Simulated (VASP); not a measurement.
# LuBr3 (P6mm) in VASP: relaxation of cell and atoms with PBE

Aim: the relaxation of cell and atoms of LuBr3 with PBE.

Program: VASP 6.6.1. These are calculated values, not measurements. Logs are shortened: lines on timing, memory, paths and dates and some standing lists are left out, and cuts for length are marked.

## (1) The cell of the first run

The structure is hexagonal, space group P6mm (No. 183). Conventional cell: a = 5.230 Å, b = 5.230 Å, c = 7.601 Å, α = 90.00°, β = 90.00°, γ = 120.00°. Lu (site symmetry 6mm) has 7 Br at 2.52 to 3.05 Å within 3.3 Å. Br (site symmetry 3m) has 3 Br at 3.02 Å and 3 Lu at 3.05 Å within 4.0 Å. Within 3.3 Å of Br (site symmetry 6mm) lie 1 Lu at 2.52 Å.

The cell was generated, and may not be a known phase.

## (2) Relaxation of cell and atoms, PBE

Input file INCAR:

```
PREC = Accurate
ENCUT = 600
EDIFF = 1E-7
ISMEAR = 0
SIGMA = 0.02
LREAL = F
LASPH = T
NELM = 100
ALGO = Normal
ISIF = 3
LWAVE = F
LCHARG = F
GGA = PE
IBRION = 2
NSW = 100
EDIFFG = -0.01
```

Input file KPOINTS:

```
Automatic mesh
0
Gamma
  6 6 4
```

Input file POSCAR:

```
LuBr3
1.0
    5.2296236051      0.0000000000      0.0000000000
   -2.6148118025      4.5289868942      0.0000000000
    0.0000000000      0.0000000000      7.6013285067
Lu Br
1 3
Direct
    0.0000000000      0.0000000000      0.7531057357
    0.3333333333      0.6666666667      0.8070774543
    0.6666666667      0.3333333333      0.8070774543
    0.0000000000      0.0000000000      0.4210284357
```

Potentials or basis: VASP PAW PBE potentials, release 64 (Lu, Br).

Command:

```console
$ cat potpaw_PBE.64/Lu/POTCAR potpaw_PBE.64/Br/POTCAR > POTCAR
$ mpirun -np 1 vasp_std > vasp.out
```

OUTCAR:

```text
PREC = Accurate
   ENCUT = 600
   EDIFF = 1E-7
   ISMEAR = 0
   LREAL = F
   LASPH = T
   NELM = 100
   ISIF = 3
   GGA = PE
   IBRION = 2
   NSW = 100
   EDIFFG = -0.01

 ion  position               nearest neighbor table
   1  0.000  0.000  0.753-   4 2.52   3 3.05   2 3.05   2 3.05   3 3.05   3 3.05   2 3.05
   2  0.333  0.667  0.807-   1 3.05   1 3.05   1 3.05
   3  0.667  0.333  0.807-   1 3.05   1 3.05   1 3.05
   4  0.000  0.000  0.421-   1 2.52

  LATTYP: Found a hexagonal cell.
 ALAT       =     5.2296236051
 C/A-ratio  =     1.4535134994

  Lattice vectors:

 A1 = (   5.2296236051,   0.0000000000,   0.0000000000)
 A2 = (  -2.6148118025,   4.5289868942,   0.0000000000)
 A3 = (   0.0000000000,   0.0000000000,   7.6013285067)

Analysis of symmetry for initial positions (statically):
=====================================================================
 Subroutine PRICEL returns:
 Original cell was already a primitive cell.

 Routine SETGRP: Setting up the symmetry group for a
 hexagonal supercell.

 Subroutine GETGRP returns: Found 12 space group operations
 (whereof 12 operations were pure point group operations)
 out of a pool of 24 trial point group operations.

The static configuration has the point symmetry C_6v.

Analysis of symmetry for dynamics (positions and initial velocities):
=====================================================================
 Subroutine PRICEL returns:
 Original cell was already a primitive cell.

 Routine SETGRP: Setting up the symmetry group for a
 hexagonal supercell.

 Subroutine GETGRP returns: Found 12 space group operations
 (whereof 12 operations were pure point group operations)
 out of a pool of 24 trial point group operations.

The dynamic configuration has the point symmetry C_6v.

 Subroutine INISYM returns: Found 12 space group operations
 (whereof 12 operations are pure point group operations),
 and found     1 'primitive' translations

----------------------------------------------------------------------------------------

                                     Primitive cell

  volume of cell :     180.0367

  direct lattice vectors                    reciprocal lattice vectors
     5.229623605  0.000000000  0.000000000     0.191218351  0.110399966  0.000000000
    -2.614811802  4.528986894  0.000000000     0.000000000  0.220799932  0.000000000
     0.000000000  0.000000000  7.601328507     0.000000000  0.000000000  0.131555951

  length of vectors
     5.229623605  5.229623605  7.601328507     0.220799932  0.220799932  0.131555951

  position of ions in fractional coordinates (direct lattice)
     0.000000000  0.000000000  0.753105736
     0.333333333  0.666666667  0.807077454
     0.666666667  0.333333333  0.807077454
     0.000000000  0.000000000  0.421028436

  ion indices of the primitive-cell ions
   primitive index   ion index
                 1           1
                 2           2
                 3           3
                 4           4

----------------------------------------------------------------------------------------

 KPOINTS: Automatic mesh

Automatic generation of k-mesh.
 Grid dimensions read from file:
 generate k-points for:    6    6    4

 Generating k-lattice:

  Cartesian coordinates                     Fractional coordinates (reciprocal lattice)
     0.031869725  0.018399994  0.000000000     0.166666667 -0.000000000  0.000000000
     0.000000000  0.036799989  0.000000000     0.000000000  0.166666667  0.000000000
     0.000000000  0.000000000  0.032888988     0.000000000  0.000000000  0.250000000

  Length of vectors
     0.036799989  0.036799989  0.032888988

  Shift w.r.t. Gamma in fractional coordinates (k-lattice)
     0.000000000  0.000000000  0.000000000

 Subroutine IBZKPT returns following result:
 ===========================================

 Found     21 irreducible k-points:

 Following reciprocal coordinates:
            Coordinates               Weight
  0.000000  0.000000  0.000000      1.000000
  0.166667  0.000000  0.000000      6.000000
  0.333333  0.000000  0.000000      6.000000
  0.500000 -0.000000  0.000000      3.000000
  0.166667  0.166667  0.000000      6.000000
  0.333333  0.166667  0.000000     12.000000
[... 13 lines left out ...]
  0.333333  0.166667  0.500000     12.000000
  0.333333  0.333333  0.500000      2.000000
   k-points           NKPTS =     21   k-points in BZ     NKDIM =     21   number of bands    NBANDS=     27
   number of dos      NEDOS =    301   number of ions     NIONS =      4
   total plane-waves  NPLWV = 112896
   dimension x,y,z NGX =    42 NGY =   42 NGZ =   64
   dimension x,y,z NGXF=    84 NGYF=   84 NGZF=  128
   ions per type =               1   3
   NGX,Y,Z   is equivalent  to a cutoff of  13.35, 13.35, 14.00 a.u.
   NGXF,Y,Z  is equivalent  to a cutoff of  26.70, 26.70, 27.99 a.u.
 SYSTEM =  unknown system
   PREC   = accura    normal or accurate (medium, high low for compatibility)
   ISTART =      0    job   : 0-new  1-cont  2-samecut
   ICHARG =      2    charge: 1-file 2-atom 10-const
   ISPIN  =      1    spin polarized calculation?
   LNONCOLLINEAR =      F non collinear calculations
   LSORBIT =      F    spin-orbit coupling
   LASPH  =      T    aspherical Exc in radial PAW
   ENCUT  =  600.0 eV  44.10 Ry    6.64 a.u.  10.44 10.44 15.18*2*pi/ulx,y,z
   NELM   =    100;   NELMIN=  2; NELMDL= -5     # of ELM steps
   EDIFF  = 0.1E-06   stopping-criterion for ELM
   LREAL  =      F    real-space projection
   EDIFFG = -.1E-01   stopping-criterion for IOM
   NSW    =    100    number of steps for IOM
   IBRION =      2    ionic relax: 0-MD 1-quasi-New 2-CG
   NFREE  =      1    steps in history (QN), initial steepest desc. (CG)
   ISIF   =      3    stress and relaxation
   ISYM   =      2    0-nonsym 1-usesym 2-fastsym
   POTIM  = 0.5000    time-step for ionic-motion
   TEBEG  =    0.0;   TEEND  =   0.0 temperature during run
   PSTRESS=    0.0 pullay stress
   NELECT =      46.0000    total number of electrons
   NUPDOWN=      -1.0000    fix difference up-down
   EMIN   =  10.00;   EMAX   =-10.00  energy-range for DOS
   EFERMI =   0.00;   METHOD = LEGACY
   ISMEAR =     0;   SIGMA  =   0.02  broadening in eV -4-tet -1-fermi 0-gaus
   EFERMI_NEDOS =   21; number of points for ismear=-14 and -15
   IALGO  =     38    algorithm
   IMIX   =      4    mixing-type and parameters
     AMIX     =   0.40;   BMIX     =  1.00
     AMIX_MAG =   1.60;   BMIX_MAG =  1.00
  volume/ion in A,a.u.               =      45.01       303.74
  Fermi-wavevector in a.u.,A,eV,Ry     =   1.038820  1.963086 14.682696  1.079148
  Thomas-Fermi vector in A             =   2.173322
   LORBIT       =      0    0 simple, 1 ext, 2 COOP (PROOUT), +10 PAW based schemes
   GGA     = PE    functional components
   LHFCALC =     F    Hartree Fock is set to
   AEXX    =    0.0000 exact exchange contribution
   IVDW    =     0    specifies the selected vdW correction
   LEPSILON=     F    determine dielectric tensor
   LRPA    =     F    only Hartree local field effects (RPA)
 conjugate gradient relaxation of ions
 non-spin polarized calculation
 Gauss-broadening in eV      SIGMA  =   0.02
  energy-cutoff  :      600.00
  volume of cell :      180.04
 maximum number of plane-waves:      6042
 NGX is ok and might be reduce to    42
   NGX = 21   NGY = 21   NGZ = 31

--------------------------------------- Ionic step        1  -------------------------------------------

 number of electron      46.0000000 magnetization

 Free energy of the ion-electron system (eV)
  ---------------------------------------------------
  ext. energy  EPLUGINS =         0.00000000
  ---------------------------------------------------
  free energy    TOTEN  =       -15.04763341 eV

  energy without entropy =      -15.04763341  energy(sigma->0) =      -15.04763341

------------------------ aborting loop because EDIFF is reached ----------------------------------------

  FORCE on cell =-STRESS in cart. coord.  units (eV):
  Direction    XX          YY          ZZ          XY          YZ          ZX
  --------------------------------------------------------------------------------------
  -------------------------------------------------------------------------------------
  Total        0.1208466      0.1208466     -0.3115710      0.0000000     -0.0000000      0.0000000
  in kB        1.0754343      1.0754343     -2.7727239      0.0000000     -0.0000000      0.0000000
  external PRESSURE =      -0.2072851 kB  Pullay stress =       0.0000000 kB
[... 95 lines left out ...]
  FREE ENERGIE OF THE ION-ELECTRON SYSTEM (eV)
  ---------------------------------------------------
  free  energy   TOTEN  =       -15.0503241756 eV

  energy  without entropy=      -15.0503241756  energy(sigma->0) =      -15.05032418

 E-fermi :  -0.0546     XC(G=0):  -7.5291

 val. band max:       -0.1845161752   @ k =   0.3333   0.3333   0.5000
 cond. band min:       2.2386780783   @ k =   0.0000   0.0000   0.0000
 fundamental gap:      2.4231942536
 Fermi energy:        -0.0546156544

 k-point     1 :       0.0000    0.0000    0.0000
  band No.  band energies     occupation
      1     -56.7478      2.00000
      2     -27.5003      2.00000
      3     -27.3393      2.00000
      4     -27.3393      2.00000
      5     -15.4710      2.00000
      6     -14.1091      2.00000
[... 619 lines left out ...]
     26       3.6713      0.00000
     27       3.6713      0.00000

 E-fermi :   5.1054     XC(G=0): -10.1208

 val. band max:        5.0512158086   @ k =   0.3333   0.1667   0.0000
 cond. band min:       5.1099961222   @ k =   0.1667   0.1667   0.0000
 fundamental gap:      0.0587803137
 Fermi energy:         5.1053557562

 k-point     1 :       0.0000    0.0000    0.0000
  band No.  band energies     occupation
      1     -53.2895      2.00000
      2     -27.6635      2.00000
      3     -23.2388      2.00000
      4     -23.2388      2.00000
      5     -14.2024      2.00000
      6     -11.7944      2.00000
[... 619 lines left out ...]
     26       7.1855      0.00000
     27       9.0859      0.00000

[... ionic steps 4 to 39 ...]

--------------------------------------- Ionic step       40  -------------------------------------------

 number of electron      46.0000009 magnetization

------------------------ aborting loop because EDIFF is reached ----------------------------------------

  FORCE on cell =-STRESS in cart. coord.  units (eV):
  Direction    XX          YY          ZZ          XY          YZ          ZX
  --------------------------------------------------------------------------------------
  -------------------------------------------------------------------------------------
  Total        0.0282021      0.0282021     -0.0317062      0.0000000      0.0000000      0.0000000
  in kB        0.3437368      0.3437368     -0.3864457      0.0000000      0.0000000      0.0000000
  external PRESSURE =       0.1003426 kB  Pullay stress =       0.0000000 kB
[... 61 lines left out ...]
  energy  without entropy=      -15.5763095331  energy(sigma->0) =      -15.57630953

--------------------------------------- Ionic step       42  -------------------------------------------

 number of electron      46.0000009 magnetization

 Free energy of the ion-electron system (eV)
  ---------------------------------------------------
  ext. energy  EPLUGINS =         0.00000000
  ---------------------------------------------------
  free energy    TOTEN  =       -15.57638300 eV

  energy without entropy =      -15.57638300  energy(sigma->0) =      -15.57638300

 E-fermi :   0.7909     XC(G=0):  -8.2413

 val. band max:        0.6525267053   @ k =   0.3333   0.3333   0.5000
 cond. band min:       2.9605078900   @ k =   0.5000  -0.0000   0.0000
 fundamental gap:      2.3079811846
 Fermi energy:         0.7909243056

 k-point     1 :       0.0000    0.0000    0.0000
  band No.  band energies     occupation
      1     -56.0585      2.00000
      2     -26.7653      2.00000
      3     -26.6398      2.00000
      4     -26.6398      2.00000
      5     -14.5350      2.00000
      6     -13.9267      2.00000
[... 650 lines left out ...]
  FREE ENERGIE OF THE ION-ELECTRON SYSTEM (eV)
  ---------------------------------------------------
  free  energy   TOTEN  =       -15.5763830015 eV

  energy  without entropy=      -15.5763830015  energy(sigma->0) =      -15.57638300

 reached required accuracy - stopping structural energy minimisation
```

It took 62 min on 1 thread of Intel Xeon Platinum 8488C (Sapphire Rapids), shared host; peak memory 0.47 GiB.

What came out:

| Property | Result |
| --- | --- |
| Free energy | -15.5764 eV |
| Relaxed volume | 32.87 Å³/atom |
| Relaxed cell | a = 5.269 Å, b = 5.269 Å, c = 5.468 Å, α = 90.00°, β = 90.00°, γ = 120.00° |
| Space group after relaxing (to 0.1 Å) | P6/mmm (No. 191) |
| Pressure after relaxing | 0.0 GPa |
| Largest force after relaxing | 0.010 eV/Å |
| Band gap on the k mesh | 2.31 eV (least direct gap 2.96 eV) |

Forces on the atoms (eV/Å):
```
Lu   0.000  0.000  0.010
Br   0.000  0.000 -0.004
Br   0.000  0.000 -0.004
Br   0.000  0.000 -0.003
```

Final structure:
```
CELL_PARAMETERS angstrom
5.26926 0.00000 0.00000
-2.63463 4.56331 0.00000
0.00000 0.00000 5.46844
ATOMIC_POSITIONS crystal
Lu 0.00000 0.00000 0.82160
Br 0.33333 0.66667 0.82239
Br 0.66667 0.33333 0.82239
Br 0.00000 0.00000 0.32191
```

Caveat: the volume moved by over 15 % at a fixed basis, so the end points are rough; spin-orbit coupling is left out, which moves the levels of the heavy elements.
